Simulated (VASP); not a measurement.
# Which face does Na expose?, part 2 of 4

How do surface energy, work function and relaxation of Na depend on the face?

VASP 6.6.1; PBEsol; plane waves and PAW (Na).

So far. Step 3 (The bulk reference, job self-consistent run, k-mesh …): The run ends at a pressure of 0.00 GPa.

## (4) Relaxing the slab, 7 atoms, face Na(110)

System of this step: Na(110). The cell holds 7 atoms: 7 Na. Cell: a = 4.169 Å, b = 3.610 Å, c = 32.686 Å, α = 90.0°, β = 90.0°, γ = 54.7°. It derives from Na. 7 layers of bcc Na, cut at this functional's lattice. Vacuum lies along c.

All atoms relax at the fixed cell.

The input, INCAR:

```
SYSTEM = Na
PREC = Normal
ENCUT = 320
EDIFF = 1E-05
NELM = 120
ISMEAR = 1
SIGMA = 0.15
LREAL = .FALSE.
ALGO = Fast
GGA = PS
NBANDS = 10
LORBIT = 11
LWAVE = .FALSE.
LCHARG = .FALSE.
KPAR = 4
IBRION = 2
NSW = 40
ISIF = 2
EDIFFG = -0.03
POTIM = 0.4
MAXMIX = 40
```

The input, POSCAR:

```
Na
1.0
    4.1686154476      0.0000000000      0.0000000000
    2.0843077238      2.9476562512      0.0000000000
    0.0000000000      0.0000000000     32.6859375069
Na
7
Direct
    0.0000000000      0.0000000000      0.2294564700
    0.5000000000      1.0000000000      0.3196376500
    0.0000000000      0.0000000000      0.4098188200
    0.5000000000      1.0000000000      0.5000000000
    0.0000000000      0.0000000000      0.5901811800
    0.5000000000      1.0000000000      0.6803623500
    0.0000000000      0.0000000000      0.7705435300
```

The input, KPOINTS:

```
Automatic mesh
0
Gamma
10 10 1
0 0 0
```

Potentials, in the order of the species: Na (PBE family, release 64).

Command:

```
mpirun -np 4 vasp_std
```

Output:

```text
[banner, memory and clock lines left out]
running    4 mpi-ranks, on    1 nodes
 distrk:  each k-point on    1 cores,    4 groups
 distr:  one band on    1 cores,    1 groups

 POSCAR found type information on POSCAR Na
 POSCAR found :  1 types and       7 ions
 [... a notice as in an earlier step ...]

 LDA part: xc-table for (Slater+PW92), standard interpolation
 POSCAR, INCAR and KPOINTS ok, starting setup
 FFT: planning ... GRIDC
 FFT: planning ... GRID_SOFT
 FFT: planning ... GRID
 WAVECAR not read
 entering main loop
       N       E                     dE             d eps       ncg     rms          rms(c)
DAV:   1    -0.268385074838E+01   -0.26839E+01   -0.11684E+03   620   0.257E+02
DAV:   2    -0.936246038850E+01   -0.66786E+01   -0.63761E+01   852   0.344E+01
DAV:   3    -0.964220394414E+01   -0.27974E+00   -0.26004E+00   828   0.723E+00
DAV:   4    -0.965232166522E+01   -0.10118E-01   -0.10106E-01   962   0.140E+00
DAV:   5    -0.965253728431E+01   -0.21562E-03   -0.21561E-03   870   0.222E-01    0.896E-01
RMM:   6    -0.973507335726E+01   -0.82536E-01   -0.12601E-01   620   0.534E-01    0.109E+00
RMM:   7    -0.943007273961E+01    0.30500E+00   -0.10862E-02   620   0.311E-01    0.426E-01
RMM:   8    -0.940076665501E+01    0.29306E-01   -0.25549E-02   620   0.359E-01    0.185E-01
RMM:   9    -0.940099323153E+01   -0.22658E-03   -0.46200E-03   620   0.261E-01    0.867E-02
RMM:  10    -0.939840714363E+01    0.25861E-02   -0.20605E-03   629   0.166E-01    0.385E-02
RMM:  11    -0.939949058861E+01   -0.10834E-02   -0.11765E-03   620   0.121E-01    0.170E-02
RMM:  12    -0.939954242471E+01   -0.51836E-04   -0.27590E-04   631   0.674E-02    0.109E-02
RMM:  13    -0.939947555512E+01    0.66870E-04   -0.24349E-04   610   0.540E-02    0.692E-03
RMM:  14    -0.939952966321E+01   -0.54108E-04   -0.57619E-05   582   0.323E-02    0.428E-03
RMM:  15    -0.939959323391E+01   -0.63571E-04   -0.20975E-05   528   0.210E-02    0.358E-03
RMM:  16    -0.939966310333E+01   -0.69869E-04   -0.16642E-05   518   0.167E-02    0.198E-03
RMM:  17    -0.939967812762E+01   -0.15024E-04   -0.37598E-06   446   0.106E-02    0.785E-04
RMM:  18    -0.939969027136E+01   -0.12144E-04   -0.14729E-06   417   0.725E-03    0.374E-04
RMM:  19    -0.939969159330E+01   -0.13219E-05   -0.60014E-07   362   0.519E-03
   1 F= -.93996916E+01 E0= -.93984056E+01  d E =-.939969E+01
 curvature:   0.00 expect dE= 0.000E+00 dE for cont linesearch  0.000E+00
 trial: gam= 0.00000 g(F)=  0.384E-04 g(S)=  0.000E+00 ort = 0.000E+00 (trialstep = 0.100E+01)
 search vector abs. value=  0.384E-04
 reached required accuracy - stopping structural energy minimisation
```

The job ended after 14 s (4 MPI ranks of AMD EPYC 7R43, shared host; peak memory 0.74 GiB).

OUTCAR, selected parts (step 4):

```text
  LATTYP: Found a base centered orthorhombic cell.
 ALAT       =     4.1686154476
 B/A-ratio  =     1.4142135624
 C/A-ratio  =     7.8409577275

 Subroutine GETGRP returns: Found  8 space group operations
 (whereof  8 operations were pure point group operations)

The static configuration has the point symmetry D_2h.

 Found     31 irreducible k-points:

   k-points           NKPTS =     31   k-points in BZ     NKDIM =     31   number of bands    NBANDS=     10

   dimension x,y,z NGX =    18 NGY =   16 NGZ =  144
   dimension x,y,z NGXF=    36 NGYF=   32 NGZF=  288

   ENCUT  =  320.0 eV  23.52 Ry    4.85 a.u.   6.08  5.27 47.68*2*pi/ulx,y,z

   NELECT =       7.0000    total number of electrons

 E-fermi :  -0.5908

 k-point     1 :       0.0000    0.0000    0.0000
  band No.  band energies     occupation
    ...
      3      -3.2769      2.00000
      4      -2.7673      2.00000
      5      -2.1333      2.00000
      6      -1.3833      2.00000
      7      -0.5674      0.73990
      8       0.1056     -0.00000
      9       1.2024     -0.00000
     10       1.9112     -0.00000

 k-point     2 :       0.1000    0.0000    0.0000
  band No.  band energies     occupation
    ...
      2      -3.4988      2.00000
      3      -3.1448      2.00000
      4      -2.6360      2.00000
      5      -2.0030      2.00000
      6      -1.2544      2.00000
      7      -0.4404     -0.05075
      8       0.2273     -0.00000
      9       1.3286     -0.00000
     10       2.0361     -0.00000

  Total       -0.2427838      0.1468698     -0.2804430     -0.0000000      0.0000000      0.0000000
  in kB       -0.9685023      0.5858866     -1.1187309     -0.0000000      0.0000000      0.0000000
  external PRESSURE =      -0.5004489 kB  Pullay stress =       0.0000000 kB

  energy-cutoff  :      320.00
  volume of cell :      401.63
      direct lattice vectors                 reciprocal lattice vectors
     4.168615448  0.000000000  0.000000000     0.239887803 -0.169626292  0.000000000
     2.084307724  2.947656251  0.000000000     0.000000000  0.339252584  0.000000000
     0.000000000  0.000000000 32.685937507     0.000000000  0.000000000  0.030594197

 POSITION                                       TOTAL-FORCE (eV/Angst)
 -----------------------------------------------------------------------------------
      0.00000      0.00000      7.50000        -0.000000      0.000000      0.021157
      2.08431      0.00000     10.44766        -0.000000      0.000000     -0.005682
      0.00000      0.00000     13.39531         0.000000     -0.000000     -0.004253
      2.08431      0.00000     16.34297         0.000000      0.000000      0.000000
      0.00000      0.00000     19.29063         0.000000      0.000000      0.004253
      2.08431      0.00000     22.23828        -0.000000      0.000000      0.005682
      0.00000      0.00000     25.18594         0.000000     -0.000000     -0.021157
 -----------------------------------------------------------------------------------
    total drift:                                0.000000      0.000000     -0.000000

  FREE ENERGIE OF THE ION-ELECTRON SYSTEM (eV)
  ---------------------------------------------------
  free  energy   TOTEN  =        -9.3996915933 eV

  energy  without entropy=       -9.3958334675  energy(sigma->0) =       -9.39840555

 total charge
# of ion       s       p       d       tot
------------------------------------------
    1        0.100   0.020   0.000   0.120
    2        0.095   0.026   0.000   0.121
    3        0.095   0.026   0.000   0.122
    4        0.095   0.026   0.000   0.121
    5        0.095   0.026   0.000   0.122
    6        0.095   0.026   0.000   0.121
    7        0.100   0.020   0.000   0.120
--------------------------------------------------
tot          0.676   0.170   0.000   0.846

[... 1 part as in an earlier step ...]

[... 7 further parts left out ...]
```

CONTCAR:

```
Na
   1.00000000000000
     4.1686154475999997    0.0000000000000000    0.0000000000000000
     2.0843077237999998    2.9476562512000002    0.0000000000000000
     0.0000000000000000    0.0000000000000000   32.6859375068999967
  Na
     7
Direct
     0.0000000000000000    0.0000000000000000    0.2294564700000024
     0.5000000000000000    0.0000000000000000    0.3196376499999971
     0.0000000000000000    0.0000000000000000    0.4098188199999981
     0.5000000000000000    0.0000000000000000    0.5000000000000000
     0.0000000000000000    0.0000000000000000    0.5901811800000019
     0.5000000000000000    0.0000000000000000    0.6803623500000029
     0.0000000000000000    0.0000000000000000    0.7705435299999976
```

The run keeps the 8 symmetry operations of its start, so it cannot find a distortion of lower symmetry.

Hardly anything moved in the relaxation; the energy changed by under 0.2 meV an atom.

Numbers from this step:

- electronic cycles: 19
- electrons: 7
- free energy (TOTEN): -9.400 eV
- energy at zero smearing: -9.398 eV
- Fermi energy: -0.5908 eV

The start already met the threshold, so nothing moved, which says little where the restoring forces are soft.

## (5) Potential and states of the slab, 7 atoms, face Na(110)

A static run writes the electrostatic potential without exchange and correlation (LVHAR), which is flat in the vacuum and gives the level to count from. The dipole correction cancels the field that unlike faces would set up across the vacuum.

The input, INCAR:

```
SYSTEM = Na
PREC = Normal
ENCUT = 320
EDIFF = 1E-06
NELM = 120
ISMEAR = 1
SIGMA = 0.15
LREAL = .FALSE.
ALGO = Fast
GGA = PS
NBANDS = 10
LORBIT = 11
LWAVE = .FALSE.
LCHARG = .TRUE.
KPAR = 4
IDIPOL = 3
LDIPOL = .TRUE.
DIPOL = 0.5 0.5 0.5
LVHAR = .TRUE.
LVACPOTAV = .TRUE.
NEDOS = 1500
```

The input, POSCAR:

```
Na
1.0
    4.1686154476      0.0000000000      0.0000000000
    2.0843077238      2.9476562512      0.0000000000
    0.0000000000      0.0000000000     32.6859375069
Na
7
Direct
    0.0000000000      0.0000000000      0.2294564700
    0.5000000000      0.0000000000      0.3196376500
    0.0000000000      0.0000000000      0.4098188200
    0.5000000000      0.0000000000      0.5000000000
    0.0000000000      0.0000000000      0.5901811800
    0.5000000000      0.0000000000      0.6803623500
    0.0000000000      0.0000000000      0.7705435300
```

KPOINTS is that of step 4.

Command:

```
mpirun -np 4 vasp_std
```

Output:

```text
[... set-up lines as in an earlier step ...]
 entering main loop
       N       E                     dE             d eps       ncg     rms          rms(c)
DAV:   1    -0.268385074857E+01   -0.26839E+01   -0.11684E+03   620   0.257E+02
DAV:   2    -0.936246038853E+01   -0.66786E+01   -0.63761E+01   852   0.344E+01
DAV:   3    -0.964220394415E+01   -0.27974E+00   -0.26004E+00   828   0.723E+00
DAV:   4    -0.965232166525E+01   -0.10118E-01   -0.10106E-01   962   0.140E+00
DAV:   5    -0.965253728442E+01   -0.21562E-03   -0.21561E-03   870   0.222E-01    0.896E-01
RMM:   6    -0.973507335732E+01   -0.82536E-01   -0.12601E-01   786   0.534E-01    0.109E+00
RMM:   7    -0.942977197877E+01    0.30530E+00   -0.23030E-02   690   0.351E-01    0.426E-01
RMM:   8    -0.940065222890E+01    0.29120E-01   -0.27774E-02   673   0.361E-01    0.184E-01
RMM:   9    -0.940147083218E+01   -0.81860E-03   -0.53158E-03   690   0.267E-01    0.919E-02
RMM:  10    -0.939849709391E+01    0.29737E-02   -0.21480E-03   701   0.167E-01    0.379E-02
RMM:  11    -0.939955054953E+01   -0.10535E-02   -0.14916E-03   725   0.127E-01    0.211E-02
RMM:  12    -0.939951319446E+01    0.37355E-04   -0.24397E-04   786   0.647E-02    0.129E-02
RMM:  13    -0.939949233165E+01    0.20863E-04   -0.29360E-04   727   0.550E-02    0.815E-03
RMM:  14    -0.939951190261E+01   -0.19571E-04   -0.48714E-05   777   0.308E-02    0.468E-03
RMM:  15    -0.939958832399E+01   -0.76421E-04   -0.26846E-05   758   0.217E-02    0.411E-03
RMM:  16    -0.939962904611E+01   -0.40722E-04   -0.10848E-05   735   0.153E-02    0.179E-03
RMM:  17    -0.939967872871E+01   -0.49683E-04   -0.82947E-06   735   0.122E-02    0.830E-04
RMM:  18    -0.939968894496E+01   -0.10216E-04   -0.21930E-06   622   0.791E-03    0.418E-04
RMM:  19    -0.939969157192E+01   -0.26270E-05   -0.56708E-07   533   0.445E-03    0.320E-04
RMM:  20    -0.939969189083E+01   -0.31892E-06   -0.28295E-07   456   0.320E-03
 -----------------------------------------------------------------------------
|                                                                             |
|           W    W    AA    RRRRR   N    N  II  N    N   GGGG   !!!           |
|           W    W   A  A   R    R  NN   N  II  NN   N  G    G  !!!           |
|           W    W  A    A  R    R  N N  N  II  N N  N  G       !!!           |
|           W WW W  AAAAAA  RRRRR   N  N N  II  N  N N  G  GGG   !            |
|           WW  WW  A    A  R   R   N   NN  II  N   NN  G    G                |
|           W    W  A    A  R    R  N    N  II  N    N   GGGG   !!!           |
|                                                                             |
|     Did not find any points to average over, which means that no vacuum     |
|     field-free region was found. Please increase the size of  your cell     |
|     in the dimension of the dipole correction to obtain accurate            |
|     workfunction values.                                                    |
|                                                                             |
 -----------------------------------------------------------------------------

   1 F= -.93996919E+01 E0= -.93984058E+01  d E =-.385836E-02
```

Elapsed: 17 s, on 4 MPI ranks; peak memory 0.72 GiB.

From OUTCAR (step 5):

```text
   NELECT =       7.0000    total number of electrons

 dipolmoment           0.000000      0.000000     -0.000000 electrons x Angstroem

 E-fermi :  -0.5907

 k-point     1 :       0.0000    0.0000    0.0000
  band No.  band energies     occupation
    ...
      3      -3.2768      2.00000
      4      -2.7673      2.00000
      5      -2.1332      2.00000
      6      -1.3832      2.00000
      7      -0.5673      0.74005
      8       0.1057     -0.00000
      9       1.2030     -0.00000
     10       1.9114     -0.00000

  Total       -0.2428613      0.1468330     -0.2805515      0.0000000      0.0000000      0.0000000
  in kB       -0.9688115      0.5857396     -1.1191637      0.0000000      0.0000000      0.0000000
  external PRESSURE =      -0.5007452 kB  Pullay stress =       0.0000000 kB

 POSITION                                       TOTAL-FORCE (eV/Angst)
 -----------------------------------------------------------------------------------
      0.00000      0.00000      7.50000        -0.000000      0.000000      0.021143
      2.08431      0.00000     10.44766         0.000000      0.000000     -0.005666
      0.00000      0.00000     13.39531         0.000000      0.000000     -0.004284
      2.08431      0.00000     16.34297         0.000000      0.000000      0.000000
      0.00000      0.00000     19.29063        -0.000000     -0.000000      0.004284
      2.08431      0.00000     22.23828        -0.000000      0.000000      0.005666
      0.00000      0.00000     25.18594        -0.000000      0.000000     -0.021143
 -----------------------------------------------------------------------------------
    total drift:                                0.000000      0.000000      0.000000

  FREE ENERGIE OF THE ION-ELECTRON SYSTEM (eV)
  ---------------------------------------------------
  free  energy   TOTEN  =        -9.3996918908 eV

  energy  without entropy=       -9.3958335352  energy(sigma->0) =       -9.39840577

 vacuum level on the upper side and lower side of the slab         2.236         2.236

[... 9 parts as in an earlier step ...]

[... 8 further parts left out ...]
```

Numbers from this step:

* electronic cycles: 20
* Fermi energy: -0.5907 eV
* dipole moment: 0, 0, 0 e·Å
* vacuum levels: 2.236, 2.236 eV
* work functions of the upper and lower face: 2.827, 2.827 eV

The planar average of the electrostatic potential oscillates, so the rows of the table below give means over windows of 2.95 Å about each position, cut where the curve ends. Its maxima inside the range that stand out by 2 % of the span (Å: eV): 9.0: 1.79, 11.9: 1.82, 14.9: 1.82, 17.8: 1.82, 20.8: 1.82, 23.7: 1.79. Its minima: 7.5: -4.33, 10.4: -4.20, 13.4: -4.16, 16.3: -4.19, 19.3: -4.16, 22.2: -4.20, 25.2: -4.33.

Zero at the Fermi level. The planar average of the electrostatic potential by height; means over each step:

| height (Å) | planar average of the electrostatic potential (eV) |
| --- | --- |
| 1.48 | 2.83 |
| 4.43 | 2.67 |
| 7.38 | -0.758 |
| 10.33 | -0.636 |
| 13.28 | -0.598 |
| 16.23 | -0.617 |
| 19.18 | -0.598 |
| 22.13 | -0.634 |
| 25.08 | -0.765 |
| 28.03 | 2.60 |
| 30.98 | 2.83 |

Density of states in the PAW spheres, an atom over height of the layer and energy from the Fermi level.

Ten even steps from '0' (0.0000 states/eV) to '9' (0.0662 states/eV), each cell a mean:
```
9979799
8997998
8778778
7666667
7677767
6556556
5554555
3434343
2433342
0111110
0000000
0000000
0000000
0000000
0000000
0000000
0000000
0000000
0000000
0000000
0000000
0000000
```
Columns: height of the layer (Å) from 7.5 to 25.2; rows upwards: energy from the Fermi level (eV) from -7.9 to 0.5.

Valence density in the ca plane at fractional y = 0.000, with atoms of Na within 0.2 Å of it. It is the smooth field of the valence electrons, not physical close to the nuclei.

Ten even steps from '0' (0.01 × 1e-2 e/Å³) to '9' (3.26 × 1e-2 e/Å³), each cell a mean:
```
58999999999743334799999989985322343210000000
78999888999864346899988889987544443210000000
89998667899987678999876678999876654210000000
99985434689998889998643457999998754210000000
99874333579999999997433347899998754210000000
99863333479999999997433346899998754210000000
99974333589999899998533357999998754210000000
99987556789988788998765578999987654210000000
89998878899875557899987889998655554210000000
68999989999753335899999889986333343210000000
58999999999743334799999989974222233210000000
```
Columns run along c (16.0 Å, from fractional 0.43 to 0.92 of the cell), rows up along a (4.2 Å). Atoms in or near the plane, at fractional coordinates: Na at (0.50, 0.50), Na at (0.59, 0.00), Na at (0.68, 0.50), Na at (0.77, 0.00).

The map of layer states is cut here 0.5 eV above the Fermi level, so it leaves out the states above that.

The vacuum level lies 2.83 eV above the Fermi level at the upper face; both faces agree, as the slab has next to no dipole.

The program found no field-free point at its default tolerance, but its printed level agrees with the flat part of the planar average.

On this mesh the fine structure of the density of states is sampling noise, and high empty states may be cut by the number of bands.

(Part 2 of 4 ends here.)

[Lines on the potential files, build, host, timing and source positions are cut from VASP's logs without a mark.]

[Logs are printed without paths, hosts, clocks, repeated set-up lines and the standing remarks that a program may print on its own settings, such as how far it seeks lower states.]

[Hosts, paths, dates, database ids (printed as entryN), source tags and the programs' standing remarks are cut or masked in the printed files.]

[Runs that stopped without an error message from VASP are left out.]

[In band tables of VASP the shares of atoms and orbitals are scaled to a sum of 1 inside the atoms' spheres.]
